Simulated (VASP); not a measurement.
# Ir(110) in VASP, part 2 of 2

Wanted: what it costs to take an electron out of Ir(110), held as cut.

VASP 6.6.1; PBE; plane waves and PAW (Ir).

So far. Step 2 (Vacuum level and density of states): The vacuum level lies 5.03 eV above the Fermi level at the upper face; both faces agree, as the slab has next to no dipole.

## (3) Putting the energies together

This step: slab, PBE; plane waves and PAW (VASP 6.6.1).

This step runs nothing: it gathers the runs above.

## (4) Slab, other settings: ISMEAR = 0

This step: PBE; plane waves and PAW (Ir) (VASP 6.6.1).

The run is repeated with some settings moved, to see what they change.

The input, INCAR:

```
SYSTEM = Ir
PREC = Normal
ENCUT = 300
EDIFF = 1E-06
NELM = 120
ISMEAR = 0
SIGMA = 0.1
LREAL = .FALSE.
ALGO = Fast
GGA = PE
NBANDS = 39
LASPH = .TRUE.
LORBIT = 11
LWAVE = .FALSE.
LCHARG = .FALSE.
KPAR = 2
IDIPOL = 3
LDIPOL = .TRUE.
DIPOL = 0.5 0.5 0.5
LVHAR = .TRUE.
LVACPOTAV = .TRUE.
KSPACING = 0.3
```

The input, POSCAR:

```
Ir
1.0
    3.8400000000      0.0000000000      0.0000000000
    0.0000000000      2.7152900398      0.0000000000
    0.0000000000      0.0000000000     26.1458701193
Ir
7
Direct
    0.0000000000      0.0000000000      0.3442226233
    0.5000000000      0.5000000000      0.3961484155
    0.0000000000      0.0000000000      0.4480742078
    0.5000000000      0.5000000000      0.5000000000
    0.0000000000      0.0000000000      0.5519257922
    0.5000000000      0.5000000000      0.6038515845
    0.0000000000      0.0000000000      0.6557773767
```

The input, KPOINTS:

```
Automatic mesh
0
Gamma
11 15 1
0 0 0
```

PAW data sets: Ir (PBE family, release 64).

The run is started by

```bash
mpirun -np 2 vasp_std
```

The log of the run:

```text
[banner, memory and clock lines left out]
running    2 mpi-ranks, on    1 nodes
 distrk:  each k-point on    1 cores,    2 groups
 distr:  one band on    1 cores,    1 groups

 POSCAR found type information on POSCAR Ir
 POSCAR found :  1 types and       7 ions
 LDA part: xc-table for (Slater+PW92), standard interpolation
 POSCAR, INCAR and KPOINTS ok, starting setup
 FFT: planning ... GRIDC
 FFT: planning ... GRID_SOFT
 FFT: planning ... GRID
 WAVECAR not read
 entering main loop
       N       E                     dE             d eps       ncg     rms          rms(c)
DAV:   1     0.445539507239E+03    0.44554E+03   -0.19472E+04  3760   0.897E+02
DAV:   2    -0.193047668028E+02   -0.46484E+03   -0.43033E+03  4127   0.365E+02
DAV:   3    -0.595337605741E+02   -0.40229E+02   -0.36720E+02  5107   0.942E+01
DAV:   4    -0.617712993332E+02   -0.22375E+01   -0.21114E+01  4923   0.229E+01
DAV:   5    -0.618574446211E+02   -0.86145E-01   -0.83731E-01  5350   0.358E+00    0.346E+01
RMM:   6    -0.596444283944E+02    0.22130E+01   -0.70965E+00  3953   0.199E+01    0.196E+01
RMM:   7    -0.864822432445E+02   -0.26838E+02   -0.69575E+01  6398   0.352E+01    0.435E+01
RMM:   8    -0.660906535784E+02    0.20392E+02   -0.75419E+00  4226   0.148E+01    0.213E+01
RMM:   9    -0.590416885648E+02    0.70490E+01   -0.16580E+01  5074   0.178E+01    0.946E+00
RMM:  10    -0.580088951929E+02    0.10328E+01   -0.34081E+00  4617   0.791E+00    0.268E+00
RMM:  11    -0.580463381389E+02   -0.37443E-01   -0.73366E-01  4698   0.330E+00    0.153E+00
RMM:  12    -0.580406221471E+02    0.57160E-02   -0.20509E-01  4589   0.209E+00    0.117E+00
RMM:  13    -0.580398706602E+02    0.75149E-03   -0.54293E-02  5030   0.884E-01    0.810E-01
RMM:  14    -0.580448430805E+02   -0.49724E-02   -0.78661E-03  4564   0.408E-01    0.847E-01
RMM:  15    -0.580421232017E+02    0.27199E-02   -0.32829E-03  5160   0.209E-01    0.587E-01
RMM:  16    -0.580392912614E+02    0.28319E-02   -0.40216E-03  5046   0.197E-01    0.855E-02
RMM:  17    -0.580393256487E+02   -0.34387E-04   -0.58994E-04  5309   0.784E-02    0.628E-02
RMM:  18    -0.580393386181E+02   -0.12969E-04   -0.10240E-04  5157   0.305E-02    0.385E-02
RMM:  19    -0.580393570902E+02   -0.18472E-04   -0.54997E-05  4563   0.265E-02    0.144E-02
RMM:  20    -0.580393818149E+02   -0.24725E-04   -0.22631E-05  4591   0.154E-02    0.870E-03
RMM:  21    -0.580394247557E+02   -0.42941E-04   -0.62968E-06  3176   0.991E-03    0.652E-03
RMM:  22    -0.580394454215E+02   -0.20666E-04   -0.42809E-06  2842   0.779E-03    0.823E-03
RMM:  23    -0.580394648782E+02   -0.19457E-04   -0.26344E-06  2558   0.784E-03    0.415E-03
RMM:  24    -0.580394787736E+02   -0.13895E-04   -0.24470E-06  2528   0.602E-03    0.262E-03
RMM:  25    -0.580394808274E+02   -0.20538E-05   -0.36331E-07  2065   0.328E-03    0.935E-04
RMM:  26    -0.580394827194E+02   -0.18921E-05   -0.23096E-07  1936   0.251E-03    0.112E-03
RMM:  27    -0.580394837666E+02   -0.10472E-05   -0.10591E-07  1243   0.164E-03    0.579E-04
RMM:  28    -0.580394846886E+02   -0.92195E-06   -0.68867E-08  1073   0.141E-03
 [... a notice as in an earlier step ...]

   1 F= -.58039485E+02 E0= -.58018139E+02  d E =-.426922E-01
```

Wall time 46 s (2 MPI ranks of Intel Xeon 6975P-C (Granite Rapids), shared host); peak memory 0.5 GiB; 90 s of CPU time.

From OUTCAR (step 4):

```text
The static configuration has the point symmetry D_2h.

 Found     48 irreducible k-points:

   k-points           NKPTS =     48   k-points in BZ     NKDIM =     48   number of bands    NBANDS=     39

   NELECT =      63.0000    total number of electrons

 E-fermi :   0.5124

 k-point     1 :       0.0000    0.0000    0.0000
  band No.  band energies     occupation
    ...
     28      -0.6025      2.00000
     29      -0.4553      2.00000
     30      -0.3081      2.00000
     31      -0.1737      2.00000
     32      -0.0307      2.00000
     33       0.6081      0.17582
     34       0.7701      0.00027
     35       1.0312      0.00000
     36       1.0516      0.00000
     37       1.2446      0.00000
    ...

 k-point     2 :       0.0909    0.0000    0.0000
  band No.  band energies     occupation
    ...
     29      -0.4453      2.00000
     30      -0.2787      2.00000
     31      -0.0073      2.00000
     32       0.0042      2.00000
     33       0.4573      1.56403
     34       0.8804      0.00000
     35       0.9887      0.00000
     36       1.0184      0.00000
     37       1.1668      0.00000
     38       1.6189      0.00000
    ...

  Total       -2.0370939     -3.2417558     -3.4118734      0.0000000      0.0000000      0.0000000
  in kB      -11.9721208    -19.0519896    -20.0517804      0.0000000      0.0000000      0.0000000
  external PRESSURE =     -17.0252969 kB  Pullay stress =       0.0000000 kB

 POSITION                                       TOTAL-FORCE (eV/Angst)
 -----------------------------------------------------------------------------------
      0.00000      0.00000      9.00000         0.000000      0.000000      1.086508
      1.92000      1.35765     10.35765         0.000000      0.000000     -1.032890
      0.00000      0.00000     11.71529        -0.000000      0.000000     -0.135444
      1.92000      1.35765     13.07294         0.000000      0.000000      0.000000
      0.00000      0.00000     14.43058         0.000000      0.000000      0.135444
      1.92000      1.35765     15.78823         0.000000      0.000000      1.032890
      0.00000      0.00000     17.14587        -0.000000      0.000000     -1.086508
 -----------------------------------------------------------------------------------
    total drift:                                0.000000      0.000000     -0.000000

  FREE ENERGIE OF THE ION-ELECTRON SYSTEM (eV)
  ---------------------------------------------------
  free  energy   TOTEN  =       -58.0394846886 eV

  energy  without entropy=      -57.9967924932  energy(sigma->0) =      -58.01813859

 vacuum level on the upper side and lower side of the slab         5.558         5.558

 total charge
# of ion       s       p       d       tot
------------------------------------------
    1        0.632   0.435   6.935   8.002
    2        0.667   0.697   6.898   8.262
    3        0.674   0.735   6.957   8.366
    4        0.674   0.729   6.985   8.388
    5        0.674   0.735   6.957   8.366
    6        0.667   0.697   6.898   8.262
    7        0.632   0.435   6.935   8.002
--------------------------------------------------
tot          4.620   4.463  48.565  57.648

[... 8 parts as in an earlier step ...]

[... 5 further parts left out ...]
```

This step gave:

```yaml
electronic_steps: 28
free_energy_toten: -58.0395 eV
energy_at_zero_smearing: -58.0181 eV
fermi_energy: 0.5124 eV
vacuum_levels: 5.558, 5.558 eV
work_functions_of_the_upper_and_lower_face: 5.046, 5.046 eV
```

Force by atom:

| atom | x (eV/Å) | y (eV/Å) | z (eV/Å) | size |
| --- | --- | --- | --- | --- |
| Ir1 | 0.00 | 0.00 | 1.09 | 1.09 |
| Ir2 | 0.00 | 0.00 | -1.03 | 1.03 |
| Ir3 | 0.00 | 0.00 | -0.14 | 0.14 |
| Ir4 | 0.00 | 0.00 | 0.00 | 0.00 |
| Ir5 | 0.00 | 0.00 | 0.14 | 0.14 |
| Ir6 | 0.00 | 0.00 | 1.03 | 1.03 |
| Ir7 | 0.00 | 0.00 | -1.09 | 1.09 |

Settings moved on purpose: ISMEAR = 0.

Against the run that it repeats, NBANDS also differs.

The two runs compared:

| quantity | this run | the run it repeats | difference |
| --- | --- | --- | --- |
| energy at zero smearing (eV) | -58.018 | -58.017 | -0.00138 |
| free energy (TOTEN) (eV) | -58.039 | -58.162 | 0.123 |
| Fermi energy (eV) | 0.5124 | 0.5262 | -0.0138 |
| electronic steps | 28 | 29 | -1 |

The total energy moves by -0.2 meV an atom.

## (5) Outcome

```
work function of the clean slab : 5.03 eV
```

What this shows: The work function is 5.03 eV at both faces. Spin-orbit coupling is left out, which matters for the heavy elements here. No atom was relaxed. The cell in the plane was kept as given and was not relaxed here.

[Lines on the potential files, build, host, timing and source positions are cut from VASP's logs without a mark.]

[Logs are printed without paths, hosts, clocks, repeated set-up lines and the standing remarks that a program may print on its own settings, such as how far it seeks lower states.]

[Hosts, paths, dates, database ids (printed as entryN), source tags and the programs' standing remarks are cut or masked in the printed files.]

[Runs that stopped without an error message from VASP are left out.]

[In band tables of VASP the shares of atoms and orbitals are scaled to a sum of 1 inside the atoms' spheres.]
